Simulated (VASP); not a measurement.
# SiH8N2F6 (Fm-3m) in VASP: further runs, part 3 of 4

VASP 6.6.1.

## Step 4: Phonons, PBE+D3(BJ)

This run uses another cell than the first one, of 8.05 Å³/atom, 1.122 times its volume.

The input, POSCAR:

```
SiH8N2F6
1.0
    0.0000000000      4.0905480000      4.0905480000
    4.0905480000      0.0000000000      4.0905480000
    4.0905480000      4.0905480000      0.0000000000
Si F N H
1 6 2 8
Direct
    0.0000000000      0.0000000000      0.0000000000
    0.7893160000      0.2106840000      0.2106840000
    0.2106840000      0.7893160000      0.7893160000
    0.2106840000      0.7893160000      0.2106840000
    0.7893160000      0.2106840000      0.7893160000
    0.2106840000      0.2106840000      0.7893160000
    0.7893160000      0.7893160000      0.2106840000
    0.2500000000      0.2500000000      0.2500000000
    0.7500000000      0.7500000000      0.7500000000
    0.3224140000      0.3224140000      0.3224140000
    0.6775860000      0.6775860000      0.6775860000
    0.0327580000      0.3224140000      0.3224140000
    0.9672420000      0.6775860000      0.6775860000
    0.3224140000      0.0327580000      0.3224140000
    0.6775860000      0.9672420000      0.6775860000
    0.3224140000      0.3224140000      0.0327580000
    0.6775860000      0.6775860000      0.9672420000
```

The input, INCAR.step1:

```
PREC     = Accurate       # precision mode
ENCUT    = 600            # plane-wave cutoff, eV
EDIFF    = 1E-8           # SCF threshold, eV
ISMEAR   = 0              # smearing method
SIGMA    = 0.05           # smearing width, eV
LREAL    = F              # projectors in reciprocal space
LASPH    = T              # aspherical terms in the spheres
NELM     = 80             # most SCF steps
ALGO     = Fast           # electronic algorithm
ISIF     = 3              # what is computed and relaxed
LWAVE    = F              # write WAVECAR
LCHARG   = F              # write CHGCAR
GGA      = PE             # functional
IVDW     = 12             # dispersion correction
IBRION   = 2              # ionic algorithm
NSW      = 40             # ionic steps
EDIFFG   = -0.002         # ionic threshold
```

The input, INCAR.step2:

```
PREC     = Accurate       # precision mode
ENCUT    = 600            # plane-wave cutoff, eV
EDIFF    = 1E-8           # SCF threshold, eV
ISMEAR   = 0              # smearing method
SIGMA    = 0.05           # smearing width, eV
LREAL    = F              # projectors in reciprocal space
LASPH    = T              # aspherical terms in the spheres
NELM     = 80             # most SCF steps
ALGO     = Fast           # electronic algorithm
ISIF     = 2              # what is computed and relaxed
LWAVE    = F              # write WAVECAR
LCHARG   = F              # write CHGCAR
GGA      = PE             # functional
IVDW     = 12             # dispersion correction
IBRION   = 6              # ionic algorithm
NFREE    = 2            
POTIM    = 0.015          # step
NSW      = 1              # ionic steps
```

The input, KPOINTS:

```
regular mesh
0
Gamma
  4 4 4
```

Potentials or basis: VASP PAW PBE potentials, release 64 (Si, F, N, H).

Launch:

```sh
> cat potpaw_PBE.64/Si/POTCAR potpaw_PBE.64/F/POTCAR potpaw_PBE.64/N/POTCAR potpaw_PBE.64/H/POTCAR > POTCAR
> cp INCAR.step1 INCAR
> mpirun -np 1 vasp_std > vasp.out
> cp CONTCAR POSCAR
> cp INCAR.step2 INCAR
> mpirun -np 1 vasp_std > vasp.out
```

OUTCAR:

```text
PREC = Accurate
   ENCUT = 600
   EDIFF = 1E-8
   ISMEAR = 0
   LREAL = F
   LASPH = T
   NELM = 80
   ISIF = 2
   GGA = PE
   IVDW = 12
   IBRION = 6
   NFREE = 2
   POTIM = 0.015
   NSW = 1
 IVDW          = 12

 ion  position               nearest neighbor table
   1  0.000  0.000  0.000-   2 1.72   3 1.72   4 1.72   5 1.72   6 1.72   7 1.72
   2  0.789  0.211  0.211-   1 1.72
   3  0.211  0.789  0.789-   1 1.72
   4  0.211  0.789  0.211-   1 1.72
   5  0.789  0.211  0.789-   1 1.72
   6  0.211  0.211  0.789-   1 1.72
   7  0.789  0.789  0.211-   1 1.72
   8  0.250  0.250  0.250-  12 1.03  14 1.03  16 1.03  10 1.03
   9  0.750  0.750  0.750-  13 1.03  15 1.03  17 1.03  11 1.03
  10  0.322  0.322  0.322-   8 1.03
  11  0.678  0.678  0.678-   9 1.03
  12  0.033  0.322  0.322-   8 1.03
  13  0.967  0.678  0.678-   9 1.03
  14  0.322  0.033  0.322-   8 1.03
  15  0.678  0.967  0.678-   9 1.03
  16  0.322  0.322  0.033-   8 1.03
  17  0.678  0.678  0.967-   9 1.03

  LATTYP: Found a face centered cubic cell.
 ALAT       =     8.1855128956

  Lattice vectors:

 A1 = (   0.0000000000,   4.0927564478,   4.0927564478)
 A2 = (   4.0927564478,   0.0000000000,   4.0927564478)
 A3 = (   4.0927564478,   4.0927564478,   0.0000000000)

Analysis of symmetry for initial positions (statically):
=====================================================================
 Subroutine PRICEL returns:
 Original cell was already a primitive cell.

 Routine SETGRP: Setting up the symmetry group for a
 face centered cubic supercell.

 Subroutine GETGRP returns: Found 48 space group operations
 (whereof 48 operations were pure point group operations)
 out of a pool of 48 trial point group operations.

The static configuration has the point symmetry O_h .

Analysis of symmetry for dynamics (positions and initial velocities):
=====================================================================
 Subroutine PRICEL returns:
 Original cell was already a primitive cell.

 Routine SETGRP: Setting up the symmetry group for a
 face centered cubic supercell.

 Subroutine GETGRP returns: Found 48 space group operations
 (whereof 48 operations were pure point group operations)
 out of a pool of 48 trial point group operations.

The dynamic configuration has the point symmetry O_h .

 Subroutine INISYM returns: Found 48 space group operations
 (whereof 48 operations are pure point group operations),
 and found     1 'primitive' translations

----------------------------------------------------------------------------------------

                                     Primitive cell

  volume of cell :     137.1127

  direct lattice vectors                    reciprocal lattice vectors
     0.000000000  4.092756448  4.092756448    -0.122167054  0.122167054  0.122167054
     4.092756448  0.000000000  4.092756448     0.122167054 -0.122167054  0.122167054
     4.092756448  4.092756448  0.000000000     0.122167054  0.122167054 -0.122167054

  length of vectors
[... 110 lines left out ...]
   ISMEAR =     0;   SIGMA  =   0.05  broadening in eV -4-tet -1-fermi 0-gaus
   EFERMI_NEDOS =   21; number of points for ismear=-14 and -15
   IALGO  =     68    algorithm
   IMIX   =      4    mixing-type and parameters
     AMIX     =   0.40;   BMIX     =  1.00
     AMIX_MAG =   1.60;   BMIX_MAG =  1.00
  volume/ion in A,a.u.               =       8.07        54.43
  Fermi-wavevector in a.u.,A,eV,Ry     =   1.269918  2.399797 21.941994  1.612691
  Thomas-Fermi vector in A             =   2.402933
   LORBIT       =      0    0 simple, 1 ext, 2 COOP (PROOUT), +10 PAW based schemes
   GGA     = PE    functional components
   LHFCALC =     F    Hartree Fock is set to
   AEXX    =    0.0000 exact exchange contribution
   IVDW    =    12    specifies the selected vdW correction
   LEPSILON=     F    determine dielectric tensor
   LRPA    =     F    only Hartree local field effects (RPA)
 finite differences with symmetry
 non-spin polarized calculation
 RMM-DIIS sequential band-by-band and
 Gauss-broadening in eV      SIGMA  =   0.05
  energy-cutoff  :      600.00
  volume of cell :      137.11
 maximum number of plane-waves:      4621
 NGX is ok and might be reduce to    48
   NGX = 23   NGY = 23   NGZ = 23

--------------------------------------- Ionic step        1  -------------------------------------------

 number of electron      63.9999992 magnetization

 Free energy of the ion-electron system (eV)
  ---------------------------------------------------
  ext. energy  EPLUGINS =         0.00000000
  ---------------------------------------------------
  free energy    TOTEN  =       -87.35206305 eV

  energy without entropy =      -87.35206305  energy(sigma->0) =      -87.35206305

------------------------ aborting loop because EDIFF is reached ----------------------------------------

 Edisp (eV)   -1.10060

 E8    (eV) :    -0.2734
[... 150 lines left out ...]
  FREE ENERGIE OF THE ION-ELECTRON SYSTEM (eV)
  ---------------------------------------------------
  free  energy   TOTEN  =       -88.4488339420 eV

  energy  without entropy=      -88.4488339420  energy(sigma->0) =      -88.44883394

[... ionic steps 4 to 8 ...]

--------------------------------------- Ionic step        9  -------------------------------------------

 number of electron      63.9999992 magnetization

------------------------ aborting loop because EDIFF is reached ----------------------------------------
[... 105 lines left out ...]
--------------------------------------- Ionic step       11  -------------------------------------------

 number of electron      63.9999992 magnetization

 Free energy of the ion-electron system (eV)
  ---------------------------------------------------
  ext. energy  EPLUGINS =         0.00000000
  ---------------------------------------------------
  free energy    TOTEN  =       -87.35019743 eV

  energy without entropy =      -87.35019743  energy(sigma->0) =      -87.35019743

 E-fermi :  -1.7126     XC(G=0):  -8.9615

 val. band max:       -1.9462564802   @ k =   0.0000   0.0000   0.0000
 cond. band min:       4.7831012715   @ k =   0.0000   0.0000   0.0000
 fundamental gap:      6.7293577517
 Fermi energy:        -1.7125731957

 k-point     1 :       0.0000    0.0000    0.0000
  band No.  band energies     occupation
      1     -23.5677      2.00000
      2     -22.3594      2.00000
      3     -22.3541      2.00000
      4     -22.3541      2.00000
      5     -21.8662      2.00000
      6     -21.8626      2.00000
[... 1093 lines left out ...]
  FREE ENERGIE OF THE ION-ELECTRON SYSTEM (eV)
  ---------------------------------------------------
  free  energy   TOTEN  =       -88.4507850545 eV

  energy  without entropy=      -88.4507850545  energy(sigma->0) =      -88.45078505

 INTERNAL STRAIN TENSORS FROM DISPLACED ATOMS
 ============================================

 INTERNAL STRAIN TENSOR FOR ION    1 for displacements in x,y,z  (eV/Angst):
          X           Y           Z          XY          YZ          ZX
  --------------------------------------------------------------------------------
  x     0.00000     0.00000     0.00000     0.00000     0.00000     0.00000
  y     0.00000     0.00000     0.00000     0.00000     0.00000     0.00000
  z     0.00000     0.00000     0.00000     0.00000     0.00000     0.00000
[... 8 lines left out ...]
 INTERNAL STRAIN TENSOR FOR ION   17 for displacements in x,y,z  (eV/Angst):
          X           Y           Z          XY          YZ          ZX
  --------------------------------------------------------------------------------
  x   -12.13584    -5.54006    -5.54006    -8.90677     5.85997     8.90677
  y    -5.54006   -12.13584    -5.54006    -8.90677     8.90677     5.85997
  z     5.54006     5.54006    12.13584     5.85997    -8.90677    -8.90677

 Eigenvectors and eigenvalues of the dynamical matrix
   1 f  =  103.225723 THz   648.586346 2PiTHz 3443.239489 cm-1   426.907096 meV
   2 f  =  103.225723 THz   648.586346 2PiTHz 3443.239489 cm-1   426.907096 meV
   3 f  =  103.225723 THz   648.586346 2PiTHz 3443.239489 cm-1   426.907096 meV
   4 f  =  102.929004 THz   646.722007 2PiTHz 3433.342014 cm-1   425.679966 meV
   5 f  =  102.929004 THz   646.722007 2PiTHz 3433.342014 cm-1   425.679966 meV
   6 f  =  102.929004 THz   646.722007 2PiTHz 3433.342014 cm-1   425.679966 meV
[... 34 lines left out ...]
  41 f  =    3.626632 THz    22.786801 2PiTHz  120.971421 cm-1    14.998538 meV
  42 f  =    3.626632 THz    22.786801 2PiTHz  120.971421 cm-1    14.998538 meV
  43 f/i=    0.005281 THz     0.033182 2PiTHz    0.176158 cm-1     0.021841 meV
  44 f/i=    0.005281 THz     0.033182 2PiTHz    0.176158 cm-1     0.021841 meV
  45 f/i=    0.005281 THz     0.033182 2PiTHz    0.176158 cm-1     0.021841 meV

 ELASTIC MODULI CONTR FROM IONIC RELAXATION (kBar)
 Direction    XX          YY          ZZ          XY          YZ          ZX
 --------------------------------------------------------------------------------
 XX       -1697.3299   -503.7485   -503.7485      0.0000      0.0000      0.0000
 YY        -503.7485  -1697.3299   -503.7485      0.0000      0.0000     -0.0000
 ZZ        -503.7485   -503.7485  -1697.3299      0.0000     -0.0000      0.0000
 XY          -0.0000      0.0000      0.0000   -807.6222     -0.0000     -0.0000
 YZ           0.0000      0.0000      0.0000     -0.0000   -807.6222      0.0000
 ZX           0.0000     -0.0000      0.0000     -0.0000     -0.0000   -807.6222
 --------------------------------------------------------------------------------
```

Run time: 14 min. Hardware: 1 thread of Intel Xeon 6975P-C (Granite Rapids), shared host; peak memory 0.52 GiB.

Results:

* Relaxed volume: 8.07 Å³/atom
* Relaxed cell: a = 5.788 Å, b = 5.788 Å, c = 5.788 Å, α = 60.00°, β = 60.00°, γ = 60.00°
* Space group after relaxing (to 0.05 Å): Fm-3m (No. 225)
* Highest phonon frequency at Γ, LO-TO splitting left out: 3443 cm⁻¹
* Most unstable mode: 187i cm⁻¹
* Dispersion energy per atom: -0.065 eV

Final structure:
```yaml
crystal:
  lattice:
    - [0.00000, 4.09276, 4.09276]
    - [4.09276, 0.00000, 4.09276]
    - [4.09276, 4.09276, 0.00000]
  atoms:
    - { symbol: Si, position: [0.00000, 0.00000, 0.00000] }
    - { symbol: F, position: [0.78943, 0.21057, 0.21057] }
    - { symbol: F, position: [0.21057, 0.78943, 0.78943] }
    - { symbol: F, position: [0.21057, 0.78943, 0.21057] }
    - { symbol: F, position: [0.78943, 0.21057, 0.78943] }
    - { symbol: F, position: [0.21057, 0.21057, 0.78943] }
    - { symbol: F, position: [0.78943, 0.78943, 0.21057] }
    - { symbol: N, position: [0.25000, 0.25000, 0.25000] }
    - { symbol: N, position: [0.75000, 0.75000, 0.75000] }
    - { symbol: H, position: [0.32238, 0.32238, 0.32238] }
    - { symbol: H, position: [0.67762, 0.67762, 0.67762] }
    - { symbol: H, position: [0.03285, 0.32238, 0.32238] }
    - { symbol: H, position: [0.96715, 0.67762, 0.67762] }
    - { symbol: H, position: [0.32238, 0.03285, 0.32238] }
    - { symbol: H, position: [0.67762, 0.96715, 0.67762] }
    - { symbol: H, position: [0.32238, 0.32238, 0.03285] }
    - { symbol: H, position: [0.67762, 0.67762, 0.96715] }
```

Phonon frequencies in cm⁻¹ (negative: imaginary):
```csv
q point,frequencies
"(0.000, 0.000, 0.000)",-187 -187 -187 -51 -51 -51 0 0 0 121 121 121 195 195 195 202 202 202 265 265 265 384 384 384 428 428 446 446 446 605 666 666 666 1399 1399 1399 1425 1425 1425 1623 1623 1695 1695 3345 3355 3433 3433 3433 3443 3443 3443
```

Caveat: some modes are imaginary.

(Continued in part 4 of 4.)
